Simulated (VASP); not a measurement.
All values below come from PBEsol GGA, VASP's PBE PAW potentials (set 64) (plane waves; VASP).

Gaps are without spin-orbit coupling.

Order these relaxed crystals by band gap, smallest first: Cs2O2, Immm (71); Na2Te, Fm-3m (225); FeS2, Pa-3 (205); K2S, Fm-3m (225).

FeS2, Pa-3 (205) (0.29 eV), Cs2O2, Immm (71) (1.72 eV), Na2Te, Fm-3m (225) (2.01 eV), K2S, Fm-3m (225) (2.35 eV)
